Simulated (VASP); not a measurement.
Enthalpies of CaS started in several structure types, each of which keeps its space group, in meV/atom over the rock salt form. Computed with PBEsol GGA, VASP's PBE PAW potentials (set 64) (plane waves; VASP 6.6.1).

| P (GPa) | rock salt | CsCl type | zinc blende |
|---|---|---|---|
| 0 | 0 | 344 | 327 |
| 5 | 0 | 284 | 550 |
| 10 | 0 | 229 | 740 |
| 20 | 0 | 128 | 1064 |
| 30 | 0 | 36 | 1339 |
| 45 | 0 | -92 | 1693 |

Question: Which of these forms is stable at each pressure?

Answer: The rock salt form is lowest at zero pressure; CsCl type takes over from rock salt near 34 GPa (by linear interpolation, static lattice, among these forms alone).

Structures that changed their space group on the way, and pressures that one of them lacks, are left out.
